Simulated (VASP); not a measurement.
# GaSi2P (an interface model) in VASP: a series of runs, part 2 of 2

VASP 6.6.1. The steps go on from the part before.

### 3 Electrostatic potential, PBE

This run uses another cell than the first one, of 20.43 Å³/atom, 1.011 times its volume.

Input file INCAR:

```
SYSTEM = GaSi2P
ALGO = Normal
EDIFF = 1E-6
ENCUT = 520
GGA = PE
ISIF = 2
ISMEAR = 0
KPAR = 8
LASPH = .True.
LCHARG = .True.
LREAL = .False.
LVHAR = .True.
LWAVE = .False.
NELM = 100
PREC = Accurate
SIGMA = 0.05
```

Input file KPOINTS:

```
k-points
0
Gamma
  6 4 2
  0 0 0
```

Input file POSCAR:

```
GaSi2P                                  
1.0
    3.8520799298      0.0000000000      0.0000000000
    0.0000000000      5.4476636800      0.0000000000
    0.0000000000      0.0000000000     15.5749052046
  Ga              P               Si            
     4     4     8
Direct
     0.0000000000000000    0.9935935281639491    0.9967362036109628
     0.5000000000000000    0.4786021222670986    0.1240827333862766
     0.0000000000000000    0.9785840688981085    0.2517364854075959
     0.5000000000000000    0.4936004020774528    0.3790747549337753
     0.0000000000000000    0.2266641408060506    0.1261765246244670
     0.5000000000000000    0.7345825903563254    0.9990330620899379
     0.0000000000000000    0.2346082358192562    0.3767670146110653
     0.5000000000000000    0.7266812002498179    0.2496421564125370
     0.0000000000000000    0.0124413022176477    0.5014156677876943
     0.5000000000000000    0.5201977048429541    0.6277088778899966
     0.0000000000000000    0.2703428108786631    0.6238938615897673
     0.5000000000000000    0.7635526411320389    0.5024291259177912
     0.0000000000000000    0.0202029417535310    0.7480712134985238
     0.5000000000000000    0.5124530928097387    0.8743804880605385
     0.0000000000000000    0.2635647664124017    0.8733584125187424
     0.5000000000000000    0.7703284513149653    0.7518923840603280
```

Potentials or basis: VASP PAW PBE potentials, release 64 (Ga_d, P, Si).

Launch:

```bash
cat potpaw_PBE.64/Ga_d/POTCAR potpaw_PBE.64/P/POTCAR potpaw_PBE.64/Si/POTCAR > POTCAR
mpirun -np 8 vasp_std > vasp.out
```

Run time: 2.6 min. Hardware: 8 MPI ranks of Intel Xeon Platinum 8559C (Emerald Rapids), shared host; peak memory 0.62 GiB.

The run converged. Its results:

* Free energy: -79.6142 eV
* Pressure: 0.9 GPa
* Largest force: 0.015 eV/Å
* Band gap on the k mesh: 0.90 eV, indirect (least direct gap 0.93 eV)

Forces in eV/Å, atoms in the order of the input:
```
Ga   0.000  0.000  0.007
Ga   0.000  0.002  0.000
Ga   0.000  0.004 -0.001
Ga   0.000 -0.001 -0.009
P    0.000 -0.006  0.005
P    0.000 -0.009 -0.002
P    0.000 -0.010  0.003
P    0.000 -0.007 -0.006
Si   0.000  0.012 -0.009
Si   0.000  0.012 -0.003
Si   0.000 -0.005 -0.005
Si   0.000 -0.004  0.002
Si   0.000  0.012  0.005
Si   0.000  0.012  0.008
Si   0.000 -0.006 -0.001
Si   0.000 -0.004  0.005
```

Stress tensor (GPa, compression positive):
```
 1.57  0.00  0.00
 0.00  1.19  0.00
 0.00  0.00 -0.05
```

Levels at points of the mesh, in eV from the valence-band top:
```tsv
k point	band 48	band 49	band 50	band 51	band 52	band 53	band 54	band 55	band 56	band 57
(0.00, 0.00, 0.00)	-0.46	-0.30	-0.09	-0.02	0.00	0.93	1.02	1.50	1.83	2.01
(0.50, 0.00, 0.00)	-2.57	-2.52	-2.51	-1.28	-1.28	1.01	1.01	1.08	1.08	2.25
(0.00, 0.50, 0.00)	-1.50	-1.17	-1.17	-1.09	-1.09	1.33	1.33	1.47	1.47	2.36
(0.50, 0.50, 0.00)	-2.15	-1.25	-1.25	-1.15	-1.15	1.36	1.36	3.06	3.06	3.09
(0.00, 0.00, 0.50)	-0.79	-0.57	-0.32	-0.18	-0.02	0.98	1.42	1.86	2.14	2.20
(0.50, 0.00, 0.50)	-2.74	-2.15	-2.15	-1.64	-1.64	1.15	1.15	1.25	1.25	1.75
(0.00, 0.50, 0.50)	-1.47	-1.27	-1.27	-1.11	-1.11	1.60	1.60	1.83	1.83	2.01
(0.50, 0.50, 0.50)	-1.98	-1.56	-1.56	-1.29	-1.29	2.17	2.17	2.22	2.22	3.25
```

A hybrid or GW would open this gap; PBE tends to underestimate it.

### 4 Electrostatic potential, PBE

Input file INCAR:

```
SYSTEM = GaSi2P
PREC = Accurate
ENCUT = 520
EDIFF = 1E-7
ISMEAR = 0
SIGMA = 0.05
LREAL = .FALSE.
LASPH = .TRUE.
NELM = 80
ALGO = Normal
ISIF = 2
LWAVE = .FALSE.
LCHARG = .TRUE.
GGA = PE
LVHAR = .TRUE.
KPAR = 8
```

Input file KPOINTS:

```
Automatic mesh
0
G
  6 4 2
  0 0 0
```

Input file POSCAR:

```
GaSi2P
1.0
    3.8520799298      0.0000000000      0.0000000000
    0.0000000000      5.4476636800      0.0000000000
    0.0000000000      0.0000000000     15.4083304734
Ga P Si
4 4 8
Direct
    0.0000000000      0.0000000000      0.0000000000
    0.5000000000      0.5000000000      0.1251999677
    0.0000000000      0.0000000000      0.2503999354
    0.5000000000      0.5000000000      0.3755999031
    0.0000000000      0.2500000000      0.1251999677
    0.5000000000      0.7500000000      0.0000000000
    0.0000000000      0.2500000000      0.3755999031
    0.5000000000      0.7500000000      0.2503999354
    0.0000000000      0.0000000000      0.5007998708
    0.5000000000      0.5000000000      0.6255999031
    0.0000000000      0.2500000000      0.6255999031
    0.5000000000      0.7500000000      0.5007998708
    0.0000000000      0.0000000000      0.7503999354
    0.5000000000      0.5000000000      0.8751999677
    0.0000000000      0.2500000000      0.8751999677
    0.5000000000      0.7500000000      0.7503999354
```

Launch:

```bash
cat potpaw_PBE.64/Ga_d/POTCAR potpaw_PBE.64/P/POTCAR potpaw_PBE.64/Si/POTCAR > POTCAR
mpirun -np 8 vasp_std > vasp.out
```

Wall time 5.6 min (8 MPI ranks of AMD EPYC 7R43 (Zen 3), shared host); peak memory 0.6 GiB.

The run converged. Its results:

```
Free energy            : -79.4387 eV
Pressure               : 1.9 GPa
Largest force          : 0.739 eV/Å
Band gap on the k mesh : 0.83 eV, indirect (least direct gap 0.85 eV)
```

Forces on the atoms (eV/Å):
```
Ga   0.000 -0.013  0.043
Ga   0.000 -0.029 -0.016
Ga   0.000 -0.029  0.020
Ga   0.000  0.006 -0.008
P    0.000 -0.158  0.167
P    0.000 -0.621 -0.354
P    0.000 -0.632  0.383
P    0.000 -0.157 -0.165
Si   0.000  0.302 -0.271
Si   0.000  0.050  0.092
Si   0.000  0.116 -0.136
Si   0.000  0.345  0.158
Si   0.000  0.049 -0.093
Si   0.000  0.291  0.246
Si   0.000  0.366 -0.197
Si   0.000  0.114  0.132
```

Stress tensor (GPa, compression positive):
```
2.26 0.00 0.00
0.00 1.77 0.00
0.00 0.00 1.56
```

Levels at points of the mesh, in eV from the valence-band top:
```csv
k point,band 49,band 50,band 51,band 52,band 53,band 54,band 55,band 56
"(0.00, 0.00, 0.00)",-0.46,-0.13,-0.12,0.00,0.85,0.99,1.40,1.64
"(0.50, 0.00, 0.00)",-2.60,-2.59,-1.33,-1.33,0.88,0.88,1.00,1.00
"(0.00, 0.50, 0.00)",-1.29,-1.29,-1.23,-1.22,1.28,1.28,1.39,1.39
"(0.50, 0.50, 0.00)",-1.35,-1.35,-1.17,-1.17,1.33,1.33,2.93,2.93
"(0.00, 0.00, 0.50)",-0.65,-0.38,-0.35,-0.14,0.88,1.28,1.84,2.00
"(0.50, 0.00, 0.50)",-2.22,-2.22,-1.73,-1.73,1.04,1.04,1.17,1.17
"(0.00, 0.50, 0.50)",-1.32,-1.32,-1.32,-1.31,1.58,1.58,1.74,1.74
"(0.50, 0.50, 0.50)",-1.67,-1.67,-1.39,-1.39,2.02,2.02,2.25,2.25
```

### 5 The runs side by side

| task | cell | cutoff (eV) | gap on the mesh (eV) | pressure (GPa) | largest force (eV/Å) |
| --- | --- | --- | --- | --- | --- |
| relaxation of cell and atoms | relaxed | 600 | 0.90 | 0.9 | 0.02 |
| electrostatic potential | Pmn2_1, 20.43 Å³/atom | 520 | 0.90 | 0.9 | 0.01 |
| electrostatic potential | Pm, 20.21 Å³/atom | 520 | 0.83 | 1.9 | 0.74 |

Alike in all rows: level PBE; potentials or basis VASP PAW PBE potentials, release 64 (Ga_d, P, Si); no spin polarisation; k mesh 6 × 4 × 2; smearing gaussian 0.05 eV.

Absolute energies hang on the potentials; compare differences alone.
